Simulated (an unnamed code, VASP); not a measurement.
# Cross-check of Ni (100) between VASP and the unnamed code, part 2 of 2

One calculation is typed for both programs; each brings its own data sets. How far apart do they land? The cell is taken from a series of runs on this material, whose earlier steps may have relaxed, scaled, displaced or heated it; both programs get it as it stands.

VASP 6.6.1 and the unnamed code.

So far: The starting structure; the unnamed code: single point, PBE.

## (3) VASP: single point, PBE

Level of this step: PBE, spin-polarised from a ferromagnetic start; plane waves and PAW (Ni) (VASP).

The same cell, functional, mesh and smearing now go to VASP, with its own data sets.

Lines of VASP's logs that name or quote its potential files are left out.

INCAR reads:

```
SYSTEM = Ni
PREC = Accurate
ENCUT = 520
EDIFF = 1E-06
NELM = 200
ISMEAR = -1
SIGMA = 0.1
LREAL = .FALSE.
ALGO = Normal
GGA = PE
NBANDS = 43
ISPIN = 2
MAGMOM = 0.77 0.69 0.67 0.67 0.69 0.76
LASPH = .TRUE.
LMAXMIX = 4
LORBIT = 11
LWAVE = .FALSE.
LCHARG = .FALSE.
ISIF = 2
LDIPOL = .TRUE.
IDIPOL = 3
DIPOL = 0.5 0.5 0.5
LVHAR = .TRUE.
GGA_COMPAT = .FALSE.
NELMDL = -8
KPAR = 2
```

POSCAR reads:

```
Ni
1.0
    2.4890158698      0.0000000000      0.0000000000
    0.0000000000      2.4890158698      0.0000000000
    0.0000000000      0.0000000000     22.8000000000
Ni
6
Direct
    0.5000008297      0.5000008297      0.3070175439
    0.0000008297      0.0000008297      0.3842105263
    0.5000008297      0.5000008297      0.4614035088
    0.0000008297      0.0000008297      0.5389195510
    0.5000008297      0.5000008297      0.6170342444
    0.0000008297      0.0000008297      0.6920529240
```

KPOINTS reads:

```
Automatic mesh
0
Gamma
13 13 1
0 0 0
```

The projector-augmented-wave data sets are Ni (PBE family, release 64).

Run with:

```
$ mpirun -np 2 vasp_std
```

Numbers of over 12 decimals in the logs are rounded to 6 here.

Output:

```text
[banner, memory and clock lines left out]
running    2 mpi-ranks, on    1 nodes
 distrk:  each k-point on    1 cores,    2 groups
 distr:  one band on    1 cores,    1 groups

 POSCAR found type information on POSCAR Ni
 POSCAR found :  1 types and       6 ions
 LDA part: xc-table for (Slater+PW92), standard interpolation
 POSCAR, INCAR and KPOINTS ok, starting setup
 FFT: planning ... GRIDC
 FFT: planning ... GRID_SOFT
 FFT: planning ... GRID
 WAVECAR not read
 entering main loop
       N       E                     dE             d eps       ncg     rms          rms(c)
DAV:   1     0.438873758088E+03    0.43887E+03   -0.26897E+04  4816   0.164E+03
DAV:   2    -0.121237671097E+01   -0.44009E+03   -0.41745E+03  4819   0.340E+02
DAV:   3    -0.363136981552E+02   -0.35101E+02   -0.32529E+02  5167   0.131E+02
DAV:   4    -0.369673680734E+02   -0.65367E+00   -0.65195E+00  5245   0.198E+01
DAV:   5    -0.369824936016E+02   -0.15126E-01   -0.15125E-01  7330   0.193E+00
DAV:   6    -0.369825977255E+02   -0.10412E-03   -0.10412E-03  5976   0.185E-01
DAV:   7    -0.369826021323E+02   -0.44069E-05   -0.44068E-05  7014   0.313E-02
DAV:   8    -0.369826021878E+02   -0.55468E-07   -0.55495E-07  3711   0.422E-03    0.230E+01
DAV:   9    -0.395233167518E+02   -0.25407E+01   -0.75455E+01  5542   0.124E+02    0.351E+01
DAV:  10    -0.435469467014E+02   -0.40236E+01   -0.70725E+01  5618   0.147E+02    0.389E+01
DAV:  11    -0.967797578524E+02   -0.53233E+02   -0.25732E+02  6609   0.172E+02    0.751E+01
DAV:  12    -0.375103807400E+02    0.59269E+02   -0.91037E+01  7371   0.613E+01    0.341E+01
DAV:  13    -0.366715340030E+02    0.83885E+00   -0.45420E+01  5603   0.598E+01    0.359E+01
DAV:  14    -0.345817285508E+02    0.20898E+01   -0.84045E+00  5537   0.621E+01    0.242E+01
[...]
DAV:  54    -0.312762929782E+02    0.80036E-05   -0.95781E-07  3228   0.113E-02    0.167E-03
DAV:  55    -0.312762915604E+02    0.14178E-05   -0.93287E-08  3246   0.302E-03    0.739E-04
DAV:  56    -0.312762946764E+02   -0.31161E-05   -0.65943E-08  3114   0.214E-03    0.104E-03
DAV:  57    -0.312762959541E+02   -0.12777E-05   -0.17309E-08  3125   0.149E-03    0.622E-04
DAV:  58    -0.312762979574E+02   -0.20033E-05   -0.18391E-08  3101   0.722E-04    0.591E-04
DAV:  59    -0.312762990299E+02   -0.10726E-05   -0.79236E-09  3124   0.797E-04    0.378E-04
DAV:  60    -0.312763002100E+02   -0.11801E-05   -0.10444E-08  3126   0.409E-04    0.224E-04
DAV:  61    -0.312763009299E+02   -0.71995E-06   -0.68977E-09  3154   0.283E-04
   1 F= -.31276301E+02 E0= -.31107085E+02  d E =-.338432E+00  mag=     3.9561
```

Parts of OUTCAR (step 3):

```text
ion  position               nearest neighbor table
   1  0.500  0.500  0.307-   2 2.49   2 2.49   2 2.49   2 2.49
   2  0.000  0.000  0.384-   1 2.49   1 2.49   1 2.49   1 2.49   3 2.49   3 2.49   3 2.49   3 2.49

  LATTYP: Found a simple tetragonal cell.
 ALAT       =     2.4890158698
 C/A-ratio  =     9.1602469380

 Subroutine GETGRP returns: Found  8 space group operations
 (whereof  8 operations were pure point group operations)

The static configuration has the point symmetry C_4v.

 Found     28 irreducible k-points:

   k-points           NKPTS =     28   k-points in BZ     NKDIM =     28   number of bands    NBANDS=     43

   dimension x,y,z NGX =    20 NGY =   20 NGZ =  180
   dimension x,y,z NGXF=    40 NGYF=   40 NGZF=  360

   ENCUT  =  520.0 eV  38.22 Ry    6.18 a.u.   4.63  4.63 42.39*2*pi/ulx,y,z

   NELECT =      60.0000    total number of electrons

 k-points in reciprocal lattice and weights: Automatic mesh
   0.00000000  0.00000000  0.00000000       0.006
   0.07692308  0.00000000  0.00000000       0.024
   0.15384615  0.00000000  0.00000000       0.024
   0.23076923  0.00000000  0.00000000       0.024
   0.30769231  0.00000000  0.00000000       0.024
   0.38461538  0.00000000  0.00000000       0.024
   0.46153846  0.00000000  0.00000000       0.024
   0.07692308  0.07692308  0.00000000       0.024
   0.15384615  0.07692308  0.00000000       0.047
[...]
0.46153846  0.38461538  0.00000000       0.047
   0.46153846  0.46153846  0.00000000       0.024

 dipolmoment           0.000000      0.000000     -0.000094 electrons x Angstroem

 average (electrostatic) potential at core
       1 -89.2845       2 -89.6160       3 -89.5983       4 -89.5807       5 -89.6368
       6 -89.3105

 E-fermi :   1.7684

 spin component 1
 k-point     1 :       0.0000    0.0000    0.0000
  band No.  band energies     occupation
    ...
     31       1.0470      0.99926
     32       1.1614      0.99769
     33       1.2143      0.99609
     34       1.2551      0.99413
     35       1.2551      0.99413
     36       2.5945      0.00026
     37       3.7073      0.00000
     38       6.5238      0.00000
     39       6.8253      0.00000
     40       8.2978      0.00000
    ...

 k-point     2 :       0.0769    0.0000    0.0000
  band No.  band energies     occupation
    ...
     31       1.1128      0.99858
     32       1.1151      0.99855
     33       1.1966      0.99672
     34       1.2670      0.99340
     35       1.4953      0.93881
     36       2.9378      0.00001
     37       4.0925      0.00000
     38       6.6770      0.00000
     39       6.9691      0.00000
     40       8.4482      0.00000
    ...

 k-point     3 :       0.1538    0.0000    0.0000
  band No.  band energies     occupation
    ...
     30       0.9546      0.99971
     31       1.0274      0.99940
     32       1.1003      0.99875
     33       1.2251      0.99565
     34       1.2482      0.99452
     35       2.1222      0.02824
     36       3.6756      0.00000
     37       4.9699      0.00000
     38       7.1372      0.00000
     39       7.3960      0.00000
    ...

 k-point     4 :       0.2308    0.0000    0.0000
  band No.  band energies     occupation
    ...
     30       0.9746      0.99964
     31       1.1391      0.99815
     32       1.1840      0.99711
     33       1.2284      0.99550
     34       1.3579      0.98378
     35       2.8280      0.00003
     36       4.5739      0.00000
     37       6.0565      0.00000
     38       7.9033      0.00000
     39       8.0841      0.00000
    ...

 k-point     5 :       0.3077    0.0000    0.0000
  band No.  band energies     occupation
    ...
     29       0.8984      0.99983
     30       1.0094      0.99949
     31       1.0642      0.99913
     32       1.1782      0.99727
     33       1.1915      0.99689
     34       1.8126      0.39113
     35       3.5679      0.00000
     36       5.4739      0.00000
     37       7.1495      0.00000
     38       7.6817      0.00000
    ...

 k-point     6 :       0.3846    0.0000    0.0000
  band No.  band energies     occupation
    ...
     29       1.0624      0.99914
     30       1.1228      0.99843
     31       1.1842      0.99711
     32       1.1979      0.99668
     33       1.3864      0.97853
     34       2.2918      0.00530
     35       4.0177      0.00000
     36       5.0260      0.00000
     37       6.7017      0.00000
     38       6.7933      0.00000
    ...

  Total       -1.9454197     -1.9454197     -0.7499093      0.0000000      0.0000000      0.0000000
  in kB      -22.0665127    -22.0665127     -8.5060743      0.0000000      0.0000000      0.0000000
  external PRESSURE =     -17.5463666 kB  Pullay stress =       0.0000000 kB

  energy-cutoff  :      520.00
  volume of cell :      141.25
      direct lattice vectors                 reciprocal lattice vectors
     2.489015870  0.000000000  0.000000000     0.401765217  0.000000000  0.000000000
     0.000000000  2.489015870  0.000000000     0.000000000  0.401765217  0.000000000
     0.000000000  0.000000000 22.800000000     0.000000000  0.000000000  0.043859649

 POSITION                                       TOTAL-FORCE (eV/Angst)
 -----------------------------------------------------------------------------------
      1.24451      1.24451      7.00000         0.000000      0.000000      0.311928
      0.00000      0.00000      8.76000         0.000000     -0.000000     -0.348327
      1.24451      1.24451     10.52000         0.000000      0.000000      0.066577
      0.00000      0.00000     12.28737         0.000000     -0.000000      0.015450
      1.24451      1.24451     14.06838         0.000000     -0.000000      0.028722
      0.00000      0.00000     15.77881         0.000000     -0.000000     -0.074351
 -----------------------------------------------------------------------------------
    total drift:                                0.000015      0.000015     -0.001358

  FREE ENERGIE OF THE ION-ELECTRON SYSTEM (eV)
  ---------------------------------------------------
  free  energy   TOTEN  =       -31.2763009299 eV

  energy  without entropy=      -30.9378686569  energy(sigma->0) =      -31.10708479

 vacuum level on the upper side and lower side of the slab         6.659         6.662

 total charge
# of ion       s       p       d       tot
------------------------------------------
    1        0.470   0.335   8.316   9.121
    2        0.493   0.493   8.311   9.297
    3        0.496   0.494   8.313   9.303
    4        0.493   0.489   8.312   9.294
    5        0.497   0.502   8.313   9.312
    6        0.477   0.348   8.321   9.146
--------------------------------------------------
tot          2.926   2.661  49.886  55.473

 magnetization (x)
# of ion       s       p       d       tot
------------------------------------------
    1       -0.002  -0.017   0.754   0.735
    2       -0.006  -0.024   0.681   0.651
    3       -0.006  -0.024   0.666   0.636
    4       -0.006  -0.024   0.665   0.634
    5       -0.006  -0.024   0.681   0.651
    6       -0.002  -0.017   0.751   0.732
--------------------------------------------------
tot         -0.030  -0.130   4.198   4.039

[... 6 further parts left out ...]
```

The magnetic state follows from one typed start and may not be the lowest.

## (4) Comparison

Known differences besides the potentials themselves: VASP starts from the moments at which the unnamed code ended; the data sets hold 108 valence electrons in the unnamed code (on its default PAW (the set named soft_2) files) and 60 in VASP; the cutoff is 420 eV in the unnamed code and 520 eV in VASP; site moments are counted in spheres of each program's own size. Total energies have different zeros and are not compared.

Compared:

| quantity | unnamed code | VASP | difference |
| --- | --- | --- | --- |
| total moment (μB) | 4.02 | 3.96 | +0.07 |
| moment on Ni1 (μB) | 0.77 | 0.73 | +0.03 |
| moment on Ni6 (μB) | 0.77 | 0.73 | +0.03 |
| moment on Ni5 (μB) | 0.69 | 0.65 | +0.04 |
| moment on Ni2 (μB) | 0.69 | 0.65 | +0.04 |
| moment on Ni3 (μB) | 0.67 | 0.64 | +0.04 |
| moment on Ni4 (μB) | 0.67 | 0.63 | +0.04 |
| work function, lower of the two faces (eV) | 4.91 | 4.89 | +0.02 |
| work function, higher of the two faces (eV) | 4.91 | 4.89 | +0.01 |

Forces (eV/Å; atoms numbered as in POSCAR):

| atom | unnamed code x, y, z | VASP x, y, z |
| --- | --- | --- |
| Ni1 | 0.000, 0.000, 0.320 | 0.000, 0.000, 0.312 |
| Ni2 | 0.000, 0.000, -0.358 | 0.000, 0.000, -0.348 |
| Ni3 | 0.000, 0.000, 0.067 | 0.000, 0.000, 0.067 |
| Ni4 | 0.000, 0.000, 0.016 | 0.000, 0.000, 0.015 |
| Ni5 | 0.000, 0.000, 0.036 | 0.000, 0.000, 0.029 |
| Ni6 | 0.000, 0.000, -0.080 | 0.000, 0.000, -0.074 |

The forces differ by 3.7 meV/Å r.m.s., which is 3.3 % of the r.m.s. force of 0.113 eV/Å (both taken over all components). Where the cell holds vacuum, a pressure given here is an average over it and none of the material.

## (5) Results

```yaml
r_m_s_force_difference_single_point_pbe: 3.7 meV/Å
```

The r.m.s. force difference is 3.7 meV/Å (single point, PBE), within the 12 meV/Å picked in this series as the mark of a large difference. The data sets hold unlike numbers of valence electrons (108 in the unnamed code and 60 in VASP), so part of the differences may come from the potentials. How closely two codes agree says nothing of how well the functional describes the real material.

[Lines on the potential files, build, host, timing and source positions are cut from VASP's logs without a mark.]

[Logs are printed without paths, hosts, clocks, repeated set-up lines and the standing remarks that a program may print on its own settings, such as how far it seeks lower states.]

[Hosts, paths, dates, database ids (printed as entryN), source tags and the programs' standing remarks are cut or masked in the printed files.]

[VASP runs that did not converge can be left out without a line of their own.]
